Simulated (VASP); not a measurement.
Given:

```yaml
crystal:
  lattice:
    - [1.63422, -2.83055, 0.00000]
    - [1.63422, 2.83055, 0.00000]
    - [0.00000, 0.00000, 12.94098]
  atoms:
    - { symbol: Mo, position: [0.33333, 0.66667, 0.25000] }
    - { symbol: Mo, position: [0.66667, 0.33333, 0.75000] }
    - { symbol: Se, position: [0.33333, 0.66667, 0.87883] }
    - { symbol: Se, position: [0.66667, 0.33333, 0.37883] }
    - { symbol: Se, position: [0.66667, 0.33333, 0.12117] }
    - { symbol: Se, position: [0.33333, 0.66667, 0.62117] }
```

Computed with PBEsol GGA, VASP's PBE PAW potentials (set 64) (plane waves; VASP). Run with 480 eV cut-off, 12×12×4 Γ-centred mesh, Gaussian smearing of 0.050 eV, potentials Mo_sv Se.

Without a dispersion term in the relaxation, distances and binding between the weakly bound layers, chains or molecules are unreliable, and so is what depends on them.

Each row applies one change to this cell, which was relaxed at other settings and keeps the small stress of the first row; at a fixed cut-off the stress holds a Pulay part, so it need not integrate to ΔE exactly. In the first row the ions were held as given, not relaxed again, and its stresses lie below the trend of the strained rows by an amount comparable to the effect of the smallest strain; take stress slopes from the strained rows alone. Stress is in GPa, positive when the cell is compressed; gaps are those on the k-mesh, and 0.00 means metallic.

```
change                                                   ΔE (meV/atom)   σxx   σyy    σzz  largest shear component, with its sign (GPa)  gap (eV)
-------------------------------------------------------  -------------  ----  ----  -----  --------------------------------------------  --------
none                                                               0.0  0.28  0.28   0.37                                          0.00      0.84
uniaxial strain of +0.5 % along z with the ions relaxed           -0.3  0.28  0.28   0.30                                          0.00      0.86
uniaxial strain of -0.5 % along z with the ions relaxed            0.4  0.38  0.38   0.70                                          0.00      0.81
uniaxial strain of +1.0 % along z with the ions relaxed           -0.4  0.23  0.23   0.13                                          0.00      0.89
uniaxial strain of -1.0 % along z with the ions relaxed            0.9  0.44  0.44   0.94                                          0.00      0.78
uniaxial strain of +1.5 % along z with the ions relaxed           -0.5  0.20  0.20  -0.02                                          0.00      0.92
uniaxial strain of -1.5 % along z with the ions relaxed            1.6  0.51  0.51   1.22                                          0.00      0.75
uniaxial strain of +2.0 % along z with the ions relaxed           -0.5  0.16  0.16  -0.15                                          0.00      0.94
uniaxial strain of -2.0 % along z with the ions relaxed            2.5  0.58  0.58   1.53                                          0.00      0.73
uniaxial strain of +2.5 % along z with the ions relaxed           -0.4  0.13  0.13  -0.26                                          0.00      0.97
uniaxial strain of -2.5 % along z with the ions relaxed            3.6  0.66  0.66   1.86                                          0.00      0.70
uniaxial strain of +3.0 % along z with the ions relaxed           -0.2  0.11  0.11  -0.36                                          0.00      0.99
uniaxial strain of -3.0 % along z with the ions relaxed            4.9  0.75  0.75   2.23                                          0.00      0.67
```

Failed runs are left out, and for metals the shear rows, which the mesh's noise covers.

The compound is MoSe2 in the 2H layered structure.
